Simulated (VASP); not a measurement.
All values below come from r2SCAN meta-GGA, VASP's PBE PAW potentials (set 64) (plane waves; VASP 6.6.1).

A VASP calculation is set up with these files.

INCAR:
```
SYSTEM = Mg(001) slab
PREC = Normal; ENCUT = 400; LREAL = .FALSE.
LASPH = .TRUE.
EDIFF = 1E-6; NELM = 100; NELMIN = 4
ALGO = Normal; LMIXTAU = .TRUE.
ISMEAR = 1; SIGMA = 0.1
METAGGA = R2SCAN
LWAVE = .FALSE.; LCHARG = .FALSE.; LORBIT = 11
LVHAR = .TRUE.
DIPOL = 0.5 0.5 0.5
LDIPOL = .TRUE.; IDIPOL = 3
```

File KPOINTS:
```
Automatic mesh
0
Gamma
10 10 1
0 0 0
```

**POSCAR**
```
Mg(001) slab
24.8781250
  0.1280371537   0.0000000000   0.0000000000
 -0.0640185768   0.1108834458   0.0000000000
  0.0000000000   0.0000000000   0.9999999851
Mg
4
direct
  0.6666670000   0.3333330000   0.3398182594
  0.6666670000   0.3333330000   0.5532530335
  0.3333330000   0.6666670000   0.4467469665
  0.3333330000   0.6666670000   0.6601817406
```

POTCAR, in this order: Mg (PBE.64 set). Program: vasp_std. Read from the step before: WAVECAR.

What VASP printed:

**OSZICAR**
```
       N       E                     dE             d eps       ncg     rms          rms(c)
DAV:   1    -0.159365655854E+02   -0.15937E+02   -0.23263E-05   256   0.379E-02    0.165E-03
DAV:   2    -0.159365648787E+02    0.70671E-06   -0.68766E-06   296   0.125E-02    0.406E-04
DAV:   3    -0.159365649953E+02   -0.11656E-06   -0.30403E-07   200   0.531E-03    0.226E-04
DAV:   4    -0.159365650919E+02   -0.96642E-07   -0.10830E-07   224   0.342E-03
   1 F= -.15936565E+02 E0= -.15935965E+02  d E =-.179962E-02
```

**OUTCAR**
```
------------------------ aborting loop because EDIFF is reached ----------------------------------------
  FORCE on cell =-STRESS in cart. coord.  units (eV):
  Direction    XX          YY          ZZ          XY          YZ          ZX
  --------------------------------------------------------------------------------------
  Total       -1.8341424     -1.8341430     -0.1205641      0.0000000      0.0000000      0.0000000
  in kB      -13.4427457    -13.4427500     -0.8836354      0.0000000      0.0000000      0.0000000
  external PRESSURE =      -9.2563770 kB  Pullay stress =       0.0000000 kB
  volume of cell :      218.60
      direct lattice vectors                 reciprocal lattice vectors
     3.185324313  0.000000000  0.000000000     0.313939776  0.181253184  0.000000000
    -1.592662157  2.758572225  0.000000000     0.000000000  0.362506369  0.000000000
     0.000000000  0.000000000 24.878124630     0.000000000  0.000000000  0.040195956
 POSITION                                       TOTAL-FORCE (eV/Angst)
 -----------------------------------------------------------------------------------
      1.59266      0.91952      8.45404         0.000000     -0.000000      0.023649
      1.59266      0.91952     13.76390         0.000000     -0.000000      0.025974
     -0.00000      1.83905     11.11423        -0.000000      0.000000     -0.025974
     -0.00000      1.83905     16.42408        -0.000000      0.000000     -0.023649
 -----------------------------------------------------------------------------------
    total drift:                                0.000000     -0.000000      0.000000
  FREE ENERGIE OF THE ION-ELECTRON SYSTEM (eV)
  ---------------------------------------------------
  free  energy   TOTEN  =       -15.9365650919 eV

  energy  without entropy=      -15.9347654713  energy(sigma->0) =      -15.93596522

 total charge

# of ion       s       p       d       tot
------------------------------------------
    1        0.198   0.113   0.007   0.318
    2        0.194   0.127   0.010   0.331
    3        0.194   0.127   0.010   0.331
    4        0.198   0.113   0.007   0.318
--------------------------------------------------
tot          0.784   0.481   0.034   1.300
```
(Selected blocks of OUTCAR.)

OUTCAR:
```
 val. band max:       -1.2548745380   @ k =   0.4000   0.0000   0.0000

 cond. band min:      -0.9310509969   @ k =   0.2000   0.1000   0.0000


 Fermi energy:        -0.9373011663

 k-point     1 :       0.0000    0.0000    0.0000
  band No.  band energies     occupation
      1      -8.1260      2.00000
      2      -7.2802      2.00000
      3      -5.9547      2.00000
      4      -4.0966      2.00000
      5      -2.3330      2.00000
      6       0.0732     -0.00000
      7       1.9338      0.00000
      8       2.9459      0.00000

 k-point     2 :       0.1000   -0.0000    0.0000
  band No.  band energies     occupation
      1      -7.9153      2.00000
      2      -7.0706      2.00000
      3      -5.7468      2.00000
      4      -3.8900      2.00000
      5      -2.1326      2.00000
      6       0.2713     -0.00000
      7       2.1304      0.00000
      8       3.1419      0.00000

 k-point     3 :       0.2000   -0.0000    0.0000
  band No.  band energies     occupation
      1      -7.2856      2.00000
      2      -6.4446      2.00000
      3      -5.1265      2.00000
      4      -3.2749      2.00000
      5      -1.5315      2.00000
      6       0.8520     -0.00000
      7       2.7029      0.00000
      8       3.7184      0.00000

 k-point     4 :       0.3000    0.0000    0.0000
  band No.  band energies     occupation
      1      -6.2452      2.00000
      2      -5.4107      2.00000
      3      -4.1040      2.00000
      4      -2.2742      2.00000
      5      -0.5318     -0.00000
      6       1.4571      0.00000
      7       2.3701      0.00000
      8       2.5629      0.00000

 k-point     5 :       0.4000    0.0000    0.0000
  band No.  band energies     occupation
      1      -4.8089      2.00000
      2      -3.9871      2.00000
      3      -2.7129      2.00000
      4      -1.2549      2.00007
      5      -0.2997     -0.00000
      6       0.1171     -0.00000
      7       0.8658     -0.00000
...
```

The cell is a thin slab with vacuum, built from Mg (hcp): (001) face.
